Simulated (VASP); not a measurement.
Consider the following.

```yaml
crystal:
  lattice:
    - [2.91659, 0.00000, 0.00000]
    - [-1.45829, 2.52584, 0.00000]
    - [0.00000, 0.00000, 2.83944]
  atoms:
    - { symbol: W, position: [0.99433, 0.99532, 0.00464] }
    - { symbol: C, position: [0.67234, 0.33801, 0.49536] }
```

Computed with PBE GGA, VASP's PBE PAW potentials (set 64) (plane waves; VASP). Run with 400 eV cut-off, 10×10×9 Γ-centred mesh, Fermi-Dirac smearing of 0.10 eV, potentials W_sv C.

At this cut-off the stress carries a Pulay error, which pulls relaxed volumes low. Unless said otherwise, spin-orbit coupling is left out, though it shifts the bands of the heavy elements here.

**Question.** What does the run give for the energy per atom (σ→0), pressure, largest force, band gap (on the k-mesh) with the smallest direct gap where there is one?

**Answer.** 
The band gap (on the k-mesh) comes out as none (metal, semimetal or under 0.01 eV), the energy per atom (σ→0) comes out as -11.222 eV/atom and the pressure is 2.81 GPa. The largest force is 0.603 eV/Å.

Total energies compare only between runs with the same potentials, cut-off and functional.

The structure comes from a computed database's WC entry; how it stands against other phases isn't given here. The cell was not relaxed at this level, atoms are displaced from their ideal sites.
